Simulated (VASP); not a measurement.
A convergence study with VASP on Al (fcc): a few settings are varied, all else stays as given below, so the limit is that of these other settings. The cell's lengths are 1 % over those of the tabulated start, so it is off equilibrium.

```
CELL_PARAMETERS angstrom
      0.00000     2.04525     2.04525
      2.04525     0.00000     2.04525
      2.04525     2.04525     0.00000
ATOMIC_POSITIONS crystal
  Al 0.00000 0.00000 0.00000
```

These are LDA (Ceperley-Alder, Perdew-Zunger), VASP's LDA PAW potentials (set 64) (plane waves; VASP) values and carry that method's errors. The last row used: ADDGRID = .TRUE., 500 eV cut-off, 17×17×17 Γ-centred mesh, first-order Methfessel-Paxton smearing of 0.10 eV, potentials Al.

```csv
setting,E (eV/atom),pressure (GPa),plane waves
"ADDGRID = unset, ENCUT = 200, PREC = Low",[?],[?],118
"ADDGRID = unset, ENCUT = 200, PREC = Normal",-4.1548,-5.47,118
"ADDGRID = .TRUE., ENCUT = 200, PREC = Normal",-4.1548,-5.47,118
"ADDGRID = unset, ENCUT = 200, PREC = Accurate",-4.1548,-5.48,118
"ADDGRID = .TRUE., ENCUT = 200, PREC = Accurate",-4.1548,-5.48,118
"ADDGRID = unset, ENCUT = 300, PREC = Low",[?],[?],210
"ADDGRID = unset, ENCUT = 300, PREC = Normal",-4.1668,-5.61,210
"ADDGRID = .TRUE., ENCUT = 300, PREC = Normal",-4.1668,-5.61,210
"ADDGRID = unset, ENCUT = 300, PREC = Accurate",-4.1668,-5.61,210
"ADDGRID = .TRUE., ENCUT = 300, PREC = Accurate",-4.1668,-5.61,210
"ADDGRID = unset, ENCUT = 400, PREC = Low",-4.1693,-5.56,331
"ADDGRID = unset, ENCUT = 400, PREC = Normal",-4.1693,-5.56,331
"ADDGRID = .TRUE., ENCUT = 400, PREC = Normal",-4.1693,-5.56,331
"ADDGRID = unset, ENCUT = 400, PREC = Accurate",-4.1693,-5.56,331
"ADDGRID = .TRUE., ENCUT = 400, PREC = Accurate",-4.1693,-5.56,331
"ADDGRID = unset, ENCUT = 500, PREC = Low",-4.1694,-5.54,448
"ADDGRID = unset, ENCUT = 500, PREC = Normal",-4.1694,-5.55,448
"ADDGRID = .TRUE., ENCUT = 500, PREC = Normal",-4.1694,-5.55,448
"ADDGRID = unset, ENCUT = 500, PREC = Accurate",-4.1694,-5.55,448
"ADDGRID = .TRUE., ENCUT = 500, PREC = Accurate",-4.1694,-5.55,448
```

Problem. Fill in the missing entries.

Solution. 
- ADDGRID = unset, ENCUT = 300, PREC = Low, E (eV/atom): -4.1671
- ADDGRID = unset, ENCUT = 300, PREC = Low, pressure (GPa): -5.59
- ADDGRID = unset, ENCUT = 200, PREC = Low, E (eV/atom): -4.1551
- ADDGRID = unset, ENCUT = 200, PREC = Low, pressure (GPa): -5.45

Left out are rungs that failed or repeat a setting and relaxations that didn't move; long series are thinned to 24 rows.

The compound is Al in the fcc structure. The cell was not relaxed at this level.
